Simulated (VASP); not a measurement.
All values below come from PBE GGA with D3 dispersion (Becke-Johnson damping), VASP's PBE PAW potentials (set 64) (plane waves; VASP 6.6.1).

VASP ran on this input.

INCAR:
```
# general
SYSTEM  = Mn3Sn
PREC    = Accurate
ENCUT   = 400
LREAL   = .FALSE.
LASPH   = .TRUE.
ICHARG  = 11

# electronic loop
EDIFF   = 1E-7
NELM    = 100
ALGO    = Normal
LMAXMIX = 4

# smearing
ISMEAR  = 0
SIGMA   = 0.05

# functional
GGA     = PE
IVDW    = 12

# spin
ISPIN   = 2
MAGMOM  = 1.7 1.7 1.7 1.7 1.7 1.7 -0.1 -0.1

# output
LWAVE   = .FALSE.
LCHARG  = .FALSE.
LORBIT  = 11
```

File POSCAR:
```
Mn3Sn
1
    5.3794555586    -0.0000000000    -0.0000000000
   -2.6897277794     4.6587451396    -0.0000000000
   -0.0000000000    -0.0000000000     4.2679349536
Mn Sn
6 2
Direct
  0.8478807398   0.6957614796   0.2500000000
  0.1521192602   0.8478807398   0.7500000000
  0.3042385204   0.1521192602   0.2500000000
  0.1521192602   0.3042385204   0.7500000000
  0.8478807398   0.1521192602   0.2500000000
  0.6957614796   0.8478807398   0.7500000000
  0.3333330000   0.6666670000   0.2500000000
  0.6666670000   0.3333330000   0.7500000000
```

### KPOINTS
```
k-points along high-symmetry lines
10
Line-mode
Reciprocal
  0.000000   0.000000   0.000000 ! GAMMA
  0.500000   0.000000   0.000000 ! M

  0.500000   0.000000   0.000000 ! M
  0.333333   0.333333   0.000000 ! K

  0.333333   0.333333   0.000000 ! K
  0.000000   0.000000   0.000000 ! GAMMA

  0.000000   0.000000   0.000000 ! GAMMA
  0.000000   0.000000   0.500000 ! A

  0.000000   0.000000   0.500000 ! A
  0.500000   0.000000   0.500000 ! L

  0.500000   0.000000   0.500000 ! L
  0.333333   0.333333   0.500000 ! H

  0.333333   0.333333   0.500000 ! H
  0.000000   0.000000   0.500000 ! A

  0.500000   0.000000   0.500000 ! L
  0.500000   0.000000   0.000000 ! M

  0.333333   0.333333   0.500000 ! H
  0.333333   0.333333   0.000000 ! K
```

POTCAR, in this order: Mn_pv Sn_d (PBE.64 set). Program: vasp_std. Read from the step before: CHGCAR.

Output of the run:

### OSZICAR
```
       N       E                     dE             d eps       ncg     rms          rms(c)
DAV:   1     0.129135594793E+04    0.12914E+04   -0.48770E+04 25396   0.214E+03
DAV:   2     0.102571558459E+03   -0.11888E+04   -0.11543E+04 24480   0.632E+02
DAV:   3    -0.515092513194E+02   -0.15408E+03   -0.14043E+03 24780   0.209E+02
DAV:   4    -0.600208186053E+02   -0.85116E+01   -0.82948E+01 27224   0.528E+01
DAV:   5    -0.602634866364E+02   -0.24267E+00   -0.24230E+00 28976   0.964E+00
DAV:   6    -0.602718448889E+02   -0.83583E-02   -0.83572E-02 32272   0.155E+00
DAV:   7    -0.602721622520E+02   -0.31736E-03   -0.31736E-03 32332   0.255E-01
DAV:   8    -0.602721688216E+02   -0.65695E-05   -0.65698E-05 32964   0.353E-02
DAV:   9    -0.602721689957E+02   -0.17412E-06   -0.17385E-06 24420   0.511E-03
DAV:  10    -0.602721690002E+02   -0.44802E-08   -0.40683E-08 14700   0.111E-03
   1 F= -.63508297E+02 E0= -.63504142E+02  d E =-.830902E-02  mag=    10.1591
```

File OUTCAR:
```



 magnetization (x)

# of ion       s       p       d       tot
------------------------------------------
    1       -0.001  -0.001   1.705   1.704
    2       -0.001  -0.001   1.705   1.704
    3       -0.001  -0.001   1.705   1.704
    4       -0.001  -0.001   1.705   1.704
    5       -0.001  -0.001   1.705   1.704
    6       -0.001  -0.001   1.705   1.704
    7       -0.027  -0.112   0.030  -0.110
    8       -0.027  -0.112   0.030  -0.110
--------------------------------------------------
tot         -0.059  -0.228  10.289  10.002
```
(Selected blocks of OUTCAR.)

OUTCAR:
```
 val. band max:       10.6290061153   @ k =   0.3519   0.2963   0.0000

 cond. band min:      10.6345971354   @ k =   0.5000   0.0000   0.0000



 spin component 1

 k-point     1 :       0.0000    0.0000    0.0000
  band No.  band energies     occupation
      1     -37.9829      1.00000
      2     -37.9400      1.00000
      3     -37.9323      1.00000
      4     -37.9323      1.00000
      5     -37.9008      1.00000
      6     -37.8976      1.00000
      7     -37.8976      1.00000
      8     -37.8176      1.00000
      9     -37.8038      1.00000
     10     -37.8037      1.00000
     11     -37.7041      1.00000
     12     -37.6297      1.00000
     13     -37.6297      1.00000
     14     -37.6202      1.00000
     15     -37.6201      1.00000
     16     -37.6188      1.00000
     17     -37.6188      1.00000
     18     -37.5601      1.00000
     19     -10.3752      1.00000
     20     -10.3712      1.00000
     21     -10.3712      1.00000
     22     -10.3613      1.00000
     23     -10.3612      1.00000
     24     -10.3569      1.00000
     25     -10.3569      1.00000
     26     -10.3424      1.00000
     27     -10.3045      1.00000
     28     -10.3045      1.00000
     29      -0.2360      1.00000
     30       3.0476      1.00000
     31       6.3155      1.00000
     32       6.6476      1.00000
     33       6.6477      1.00000
     34       6.8705      1.00000
     35       6.8744      1.00000
     36       6.8745      1.00000
     37       7.3739      1.00000
     38       7.6489      1.00000
     39       7.6489      1.00000
     40       8.2134      1.00000
     41       8.2135      1.00000
     42       8.5002      1.00000
     43       8.5152      1.00000
     44       8.7771      1.00000
     45       9.0663      1.00000
     46       9.1454      1.00000
     47       9.1454      1.00000
     48       9.3061      1.00000
     49       9.3061      1.00000
     50       9.9147      1.00000
...
```

The density is held fixed in this step, so its total energy and stress have no physical meaning. Unless said otherwise, spin-orbit coupling is left out, though it shifts the bands of the heavy elements here.

The structure comes from a measured Mn3Sn entry (P6_3/mmc) of the Crystallography Open Database, whose conditions weren't checked. It was relaxed first, which changed the volume by -15 %.

The run is ferromagnetic, with all Mn moments parallel. Real Mn3Sn is a noncollinear antiferromagnet with larger Mn moments, so the moments and bands here, and the strongly shrunken cell, shouldn't be taken for those of the real material. This state is a metal: the listed valence band maximum and conduction band minimum are only the levels nearest the Fermi level on this path, not the edges of a gap.
